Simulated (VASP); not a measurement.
# DyC3 (P6_3cm) in VASP: relaxation of cell and atoms with PBE

Aim: the relaxation of cell and atoms of DyC3 with PBE.

All numbers are computed with VASP 6.6.1; they aren't measurements. Logs are shortened: lines on timing, memory, paths and dates and some standing lists are left out, and cuts for length are marked.

## (1) The cell of the first run

The structure is hexagonal, space group P6_3cm (No. 185). Conventional cell: a = 4.256 Å, b = 4.256 Å, c = 7.812 Å, α = 90.00°, β = 90.00°, γ = 120.00°. Within 2.4 Å of Dy (site symmetry 3m) lie 3 C at 1.84 Å. Within 2.4 Å of C (site symmetry m) lie 1 Dy at 1.84 Å and 4 C at 2.22 Å.

The cell was generated, and may not be a known phase.

## (2) Relaxation of cell and atoms, PBE

Contents of INCAR:

```
ALGO = Normal ; EDIFF = 1E-7
EDIFFG = -0.08 ; ENCUT = 600
GGA = PE ; GGA_COMPAT = F
IBRION = 2 ; ISIF = 3
ISMEAR = 0 ; LASPH = T
LCHARG = F ; LMAXMIX = 6
LREAL = F ; LWAVE = F
NELM = 200 ; NELMIN = 4
NSW = 36 ; PREC = Accurate
SIGMA = 0.2
```

Contents of KPOINTS:

```
k-points
0
Gamma
  4 4 2
```

Contents of POSCAR:

```
DyC3
1.0
    4.2555593100      0.0000000000      0.0000000000
   -2.1277796500      3.6854224700      0.0000000000
    0.0000000000      0.0000000000      7.8123324800
Dy C
2 6
Direct
    0.0000000000      0.0000000000      0.3415610600
    0.0000000000      0.0000000000      0.8415610600
    0.5863402400      0.0000000000      0.9089088600
    0.0000000000      0.5863402400      0.9089088600
    0.4136597600      0.4136597600      0.9089088600
    0.4136597600      0.0000000000      0.4089088600
    0.0000000000      0.4136597600      0.4089088600
    0.5863402400      0.5863402400      0.4089088600
```

Potentials or basis: VASP PAW PBE potentials, release 64 (Dy_3, C), 4f in core.

The run is started by

```
> cat potpaw_PBE.64/Dy_3/POTCAR potpaw_PBE.64/C/POTCAR > POTCAR
> mpirun -np 1 vasp_std > vasp.out
```

OUTCAR:

```text
EDIFF = 1E-7
   EDIFFG = -0.08
   ENCUT = 600
   GGA = PE
   IBRION = 2
   ISIF = 3
   ISMEAR = 0
   LASPH = T
   LREAL = F
   NELM = 200
   NELMIN = 4
   NSW = 36
   PREC = Accurate

 ion  position               nearest neighbor table
   1  0.000  0.000  0.342-   7 1.84   6 1.84   8 1.84   7 2.55   6 2.55   8 2.55
   2  0.000  0.000  0.842-   4 1.84   3 1.84   5 1.84   4 2.55   3 2.55   5 2.55
   3  0.586  0.000  0.909-   2 1.84   2 2.55
   4  0.000  0.586  0.909-   2 1.84   2 2.55
   5  0.414  0.414  0.909-   2 1.84   2 2.55
   6  0.414  0.000  0.409-   1 1.84   1 2.55
   7  0.000  0.414  0.409-   1 1.84   1 2.55
   8  0.586  0.586  0.409-   1 1.84   1 2.55

  LATTYP: Found a hexagonal cell.
 ALAT       =     4.2555593100
 C/A-ratio  =     1.8357945245

  Lattice vectors:

 A1 = (   4.2555593100,   0.0000000000,   0.0000000000)
 A2 = (  -2.1277796500,   3.6854224700,   0.0000000000)
 A3 = (   0.0000000000,   0.0000000000,   7.8123324800)

Analysis of symmetry for initial positions (statically):
=====================================================================
 Subroutine PRICEL returns:
 Original cell was already a primitive cell.

 Routine SETGRP: Setting up the symmetry group for a
 hexagonal supercell.

 Subroutine GETGRP returns: Found 12 space group operations
 (whereof  6 operations were pure point group operations)
 out of a pool of 24 trial point group operations.

The static configuration has the point symmetry C_3v.
 The point group associated with its full space group is C_6v.

Analysis of symmetry for dynamics (positions and initial velocities):
=====================================================================
 Subroutine PRICEL returns:
 Original cell was already a primitive cell.

 Routine SETGRP: Setting up the symmetry group for a
 hexagonal supercell.

 Subroutine GETGRP returns: Found 12 space group operations
 (whereof  6 operations were pure point group operations)
 out of a pool of 24 trial point group operations.

The dynamic configuration has the point symmetry C_3v.
 The point group associated with its full space group is C_6v.

 Subroutine INISYM returns: Found 12 space group operations
 (whereof  6 operations are pure point group operations),
 and found     1 'primitive' translations

----------------------------------------------------------------------------------------

                                     Primitive cell

  volume of cell :     122.5250

  direct lattice vectors                    reciprocal lattice vectors
     4.255559310  0.000000000  0.000000000     0.234986738  0.135669656  0.000000000
    -2.127779650  3.685422470  0.000000000     0.000000000  0.271339313  0.000000000
     0.000000000  0.000000000  7.812332480     0.000000000  0.000000000  0.128002745

  length of vectors
     4.255559310  4.255559308  7.812332480     0.271339313  0.271339313  0.128002745

  position of ions in fractional coordinates (direct lattice)
     0.000000000  0.000000000  0.341561060
     0.000000000  0.000000000  0.841561060
     0.586340240  0.000000000  0.908908860
     0.000000000  0.586340240  0.908908860
     0.413659760  0.413659760  0.908908860
     0.413659760  0.000000000  0.408908860
     0.000000000  0.413659760  0.408908860
     0.586340240  0.586340240  0.408908860

  ion indices of the primitive-cell ions
   primitive index   ion index
                 1           1
                 2           2
                 3           3
                 4           4
                 5           5
                 6           6
                 7           7
                 8           8

----------------------------------------------------------------------------------------

 KPOINTS: k-points

Automatic generation of k-mesh.
 Grid dimensions read from file:
 generate k-points for:    4    4    2

 Generating k-lattice:

  Cartesian coordinates                     Fractional coordinates (reciprocal lattice)
     0.058746684  0.033917414  0.000000000     0.250000000  0.000000000  0.000000000
     0.000000000  0.067834828  0.000000000     0.000000000  0.250000000  0.000000000
     0.000000000  0.000000000  0.064001372     0.000000000  0.000000000  0.500000000

  Length of vectors
     0.067834828  0.067834828  0.064001372

  Shift w.r.t. Gamma in fractional coordinates (k-lattice)
     0.000000000  0.000000000  0.000000000

 Subroutine IBZKPT returns following result:
 ===========================================

 Found      8 irreducible k-points:

 Following reciprocal coordinates:
            Coordinates               Weight
  0.000000  0.000000  0.000000      1.000000
  0.250000  0.000000  0.000000      6.000000
  0.500000  0.000000  0.000000      3.000000
  0.250000  0.250000  0.000000      6.000000
  0.000000  0.000000  0.500000      1.000000
  0.250000  0.000000  0.500000      6.000000
  0.500000  0.000000  0.500000      3.000000
  0.250000  0.250000  0.500000      6.000000
   k-points           NKPTS =      8   k-points in BZ     NKDIM =      8   number of bands    NBANDS=     26
   number of dos      NEDOS =    301   number of ions     NIONS =      8
   total plane-waves  NPLWV =  82944
   dimension x,y,z NGX =    36 NGY =   36 NGZ =   64
   dimension x,y,z NGXF=    72 NGYF=   72 NGZF=  128
   ions per type =               2   6
   NGX,Y,Z   is equivalent  to a cutoff of  14.06, 14.06, 13.62 a.u.
   NGXF,Y,Z  is equivalent  to a cutoff of  28.13, 28.13, 27.24 a.u.
 SYSTEM =  unknown system
   PREC   = accura    normal or accurate (medium, high low for compatibility)
   ISTART =      0    job   : 0-new  1-cont  2-samecut
   ICHARG =      2    charge: 1-file 2-atom 10-const
   ISPIN  =      1    spin polarized calculation?
   LNONCOLLINEAR =      F non collinear calculations
   LSORBIT =      F    spin-orbit coupling
   LASPH  =      T    aspherical Exc in radial PAW
   ENCUT  =  600.0 eV  44.10 Ry    6.64 a.u.   8.50  8.50 15.60*2*pi/ulx,y,z
   NELM   =    200;   NELMIN=  4; NELMDL= -5     # of ELM steps
   EDIFF  = 0.1E-06   stopping-criterion for ELM
   LREAL  =      F    real-space projection
   EDIFFG = -.8E-01   stopping-criterion for IOM
   NSW    =     36    number of steps for IOM
   IBRION =      2    ionic relax: 0-MD 1-quasi-New 2-CG
   NFREE  =      1    steps in history (QN), initial steepest desc. (CG)
   ISIF   =      3    stress and relaxation
   ISYM   =      2    0-nonsym 1-usesym 2-fastsym
   POTIM  = 0.5000    time-step for ionic-motion
   TEBEG  =    0.0;   TEEND  =   0.0 temperature during run
   PSTRESS=    0.0 pullay stress
   NELECT =      42.0000    total number of electrons
   NUPDOWN=      -1.0000    fix difference up-down
   EMIN   =  10.00;   EMAX   =-10.00  energy-range for DOS
   EFERMI =   0.00;   METHOD = LEGACY
   ISMEAR =     0;   SIGMA  =   0.20  broadening in eV -4-tet -1-fermi 0-gaus
   EFERMI_NEDOS =   21; number of points for ismear=-14 and -15
   IALGO  =     38    algorithm
   IMIX   =      4    mixing-type and parameters
     AMIX     =   0.40;   BMIX     =  1.00
     AMIX_MAG =   1.60;   BMIX_MAG =  1.00
  volume/ion in A,a.u.               =      15.32       103.35
  Fermi-wavevector in a.u.,A,eV,Ry     =   1.145732  2.165120 17.860393  1.312702
  Thomas-Fermi vector in A             =   2.282419
   LORBIT       =      0    0 simple, 1 ext, 2 COOP (PROOUT), +10 PAW based schemes
   GGA     = PE    functional components
   LHFCALC =     F    Hartree Fock is set to
   AEXX    =    0.0000 exact exchange contribution
   IVDW    =     0    specifies the selected vdW correction
   LEPSILON=     F    determine dielectric tensor
   LRPA    =     F    only Hartree local field effects (RPA)
 conjugate gradient relaxation of ions
 non-spin polarized calculation
 Gauss-broadening in eV      SIGMA  =   0.20
  energy-cutoff  :      600.00
  volume of cell :      122.52
 maximum number of plane-waves:      4153
 NGX is ok and might be reduce to    36
   NGX = 17   NGY = 17   NGZ = 31

--------------------------------------- Ionic step        1  -------------------------------------------

 number of electron      42.0000000 magnetization

 Free energy of the ion-electron system (eV)
  ---------------------------------------------------
  ext. energy  EPLUGINS =         0.00000000
  ---------------------------------------------------
  free energy    TOTEN  =       -32.93646162 eV

  energy without entropy =      -32.86167913  energy(sigma->0) =      -32.89907038

------------------------ aborting loop because EDIFF is reached ----------------------------------------

  FORCE on cell =-STRESS in cart. coord.  units (eV):
  Direction    XX          YY          ZZ          XY          YZ          ZX
  --------------------------------------------------------------------------------------
  -------------------------------------------------------------------------------------
  Total       34.7999672     34.7999672      9.7139447      0.0000000      0.0000000     -0.0000000
  in kB      455.0559238    455.0559238    127.0227661      0.0000006      0.0000000     -0.0000000
  external PRESSURE =     345.7115379 kB  Pullay stress =       0.0000000 kB
[... 107 lines left out ...]
  FREE ENERGIE OF THE ION-ELECTRON SYSTEM (eV)
  ---------------------------------------------------
  free  energy   TOTEN  =       -43.6900607122 eV

  energy  without entropy=      -43.5444802279  energy(sigma->0) =      -43.61727047

 E-fermi :   2.8452     XC(G=0):  -9.8183

 val. band max:        2.8350264551   @ k =   0.2500   0.2500   0.0000
 cond. band min:       2.8738506519   @ k =   0.2500   0.2500   0.5000
 fundamental gap:      0.0388241968
 Fermi energy:         2.8452038955

 k-point     1 :       0.0000    0.0000    0.0000
  band No.  band energies     occupation
      1     -19.7842      2.00000
      2     -19.6442      2.00000
      3     -19.4974      2.00000
      4     -19.4974      2.00000
      5     -19.4825      2.00000
      6     -19.4825      2.00000
[... 221 lines left out ...]
     25       3.9230      0.00000
     26       3.9230      0.00000

[... ionic steps 4 to 13 ...]

--------------------------------------- Ionic step       14  -------------------------------------------

 number of electron      42.0000000 magnetization

------------------------ aborting loop because EDIFF is reached ----------------------------------------

  FORCE on cell =-STRESS in cart. coord.  units (eV):
  Direction    XX          YY          ZZ          XY          YZ          ZX
  --------------------------------------------------------------------------------------
  -------------------------------------------------------------------------------------
  Total       -0.7397363     -0.7397363     -0.1256973     -0.0000000     -0.0000000      0.0000000
  in kB      -14.1338681    -14.1338681     -2.4016517     -0.0000000     -0.0000000      0.0000000
  external PRESSURE =     -10.2231293 kB  Pullay stress =       0.0000000 kB
[... 69 lines left out ...]
  energy  without entropy=      -53.8513279171  energy(sigma->0) =      -53.87795352

--------------------------------------- Ionic step       16  -------------------------------------------

 number of electron      42.0000001 magnetization

 Free energy of the ion-electron system (eV)
  ---------------------------------------------------
  ext. energy  EPLUGINS =         0.00000000
  ---------------------------------------------------
  free energy    TOTEN  =       -53.92426693 eV

  energy without entropy =      -53.87068241  energy(sigma->0) =      -53.89747467

 E-fermi :   7.0179     XC(G=0): -12.0940

 val. band max:        6.9466558846   @ k =   0.2500   0.2500   0.0000
 cond. band min:       7.2344687796   @ k =   0.2500   0.2500   0.5000
 fundamental gap:      0.2878128950
 Fermi energy:         7.0179264443

 k-point     1 :       0.0000    0.0000    0.0000
  band No.  band energies     occupation
      1     -16.8880      2.00000
      2     -16.0801      2.00000
      3     -15.8682      2.00000
      4     -15.8682      2.00000
      5     -15.7857      2.00000
      6     -15.7857      2.00000
[... 256 lines left out ...]
  FREE ENERGIE OF THE ION-ELECTRON SYSTEM (eV)
  ---------------------------------------------------
  free  energy   TOTEN  =       -53.9242669334 eV

  energy  without entropy=      -53.8706824097  energy(sigma->0) =      -53.89747467

 reached required accuracy - stopping structural energy minimisation
```

Wall time 4.3 min (1 thread of Intel Xeon 6975P-C (Granite Rapids), shared host); peak memory 0.31 GiB.

What came out:

```yaml
Free_energy: -53.9243 eV
Relaxed_volume: 10.36 Å³/atom
Relaxed_cell: a = 3.655 Å, b = 3.655 Å, c = 7.167 Å, α = 90.00°, β = 90.00°, γ = 120.00°
Space_group_after_relaxing_to_0.1_Å: P6/mmm (No. 191)
Energy_gained_by_relaxing: 2623.5 meV/atom
Ionic_steps: 16
Pressure_after_relaxing: 0.7 GPa
Largest_force_after_relaxing: 0.021 eV/Å
Band_gap_on_the_k_mesh: zero (bands 21 and 22 overlap by 2.26 eV)
```

Forces on the atoms (eV/Å):
```
Dy   0.000  0.000  0.021
Dy   0.000  0.000  0.021
C   -0.016  0.000 -0.007
C    0.008 -0.014 -0.007
C    0.008  0.014 -0.007
C    0.016  0.000 -0.007
C   -0.008  0.014 -0.007
C   -0.008 -0.014 -0.007
```

The path:
| step | energy change (eV) | largest force (eV/Å) | pressure (GPa) | volume (Å³) |
| --- | --- | --- | --- | --- |
| 1 | 0.0000 | 10.9045 | 34.57 | 122.52 |
| 2 | -4.1776 | 1.4914 | -21.64 | 189.85 |
| 3 | -10.7536 | 0.7502 | -15.58 | 150.01 |
| 4 | -10.9122 | 1.0576 | -13.93 | 147.45 |
| 5 | -10.9715 | 1.5899 | -11.21 | 143.97 |
| 6 | -13.6494 | 2.6999 | -6.78 | 124.88 |
| 7 | -15.2425 | 6.1559 | 8.60 | 104.22 |
| 8 | -16.6593 | 5.2108 | 4.82 | 100.39 |
| 9 | -18.5655 | 2.1146 | 0.90 | 89.12 |
| 10 | -19.3218 | 1.5422 | -2.76 | 89.08 |
| 11 | -20.6169 | 0.4203 | -8.73 | 88.72 |
| 12 | -20.7385 | 0.4984 | -9.07 | 88.47 |
| 13 | -20.8995 | 0.6346 | 1.11 | 82.85 |
| 14 | -20.9091 | 0.6053 | -1.02 | 83.85 |
| 15 | -20.9681 | 0.3171 | -0.26 | 83.39 |
| 16 | -20.9878 | 0.0210 | 0.67 | 82.92 |

Final structure:
```
Dy C
1.0
     3.65507    0.00000    0.00000
    -1.82753    3.16538    0.00000
     0.00000    0.00000    7.16687
Dy C
2 6
Direct
  0.00000 0.00000 0.20431
  0.00000 0.00000 0.70431
  0.50029 0.00000 0.95466
  0.00000 0.50029 0.95466
  0.49971 0.49971 0.95466
  0.49971 0.00000 0.45466
  0.00000 0.49971 0.45466
  0.50029 0.50029 0.45466
```

Caveat: the k points lie up to 0.50 Å⁻¹ apart in the final cell, too coarse for converged energies and pressures of a metal; the volume moved by over 15 % at a fixed basis, so the end points are rough; the highest band is partly filled, so the run has too few bands; spin-orbit coupling is left out, which moves the levels of the heavy elements; the 4f electrons are frozen in the core, so they carry no moment and show no levels. Spin polarisation is off, so any magnetic state and its effect on volume and gap are missing.

The gap in the log of VASP goes by the Fermi energy; the results here count the filled bands.